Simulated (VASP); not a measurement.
Data:

```
Si
1.0
    3.84515     0.00000     0.00000
   -1.92258     3.33000     0.00000
    0.00000     0.00000    16.00000
Si
2
Direct
  0.00000   0.00000   0.50000
  0.66667   0.33333   0.50000
```

Level of theory: r2SCAN meta-GGA, VASP's PBE PAW potentials (set 64) (plane waves; VASP). Settings: 400 eV cut-off, 10×10×1 Γ-centred mesh, first-order Methfessel-Paxton smearing of 0.10 eV, potentials Si.

The cell holds a flat honeycomb sheet of silicon and a wide vacuum. Symmetry keeps the sheet flat in the relaxation, though free-standing silicene buckles.

Problem. The ions and cell shape at fixed volume are relaxed. Give the cell that the relaxation ends in.

Solution. 
```
Si
1.0
    3.87907     0.00000     0.00000
   -1.93953     3.35937     0.00000
    0.00000     0.00000    15.72144
Si
2
Direct
  0.00000   0.00000   0.50000
  0.66667   0.33333   0.50000
```

Problem. How much energy does the relaxation gain?

Solution. The energy (σ→0) changes by -4.2 meV/atom, in 3 ionic steps.

The sheet is a generated, hypothetical structure. Its vacuum gets thinner only because the volume is held fixed while the sheet expands in its plane.
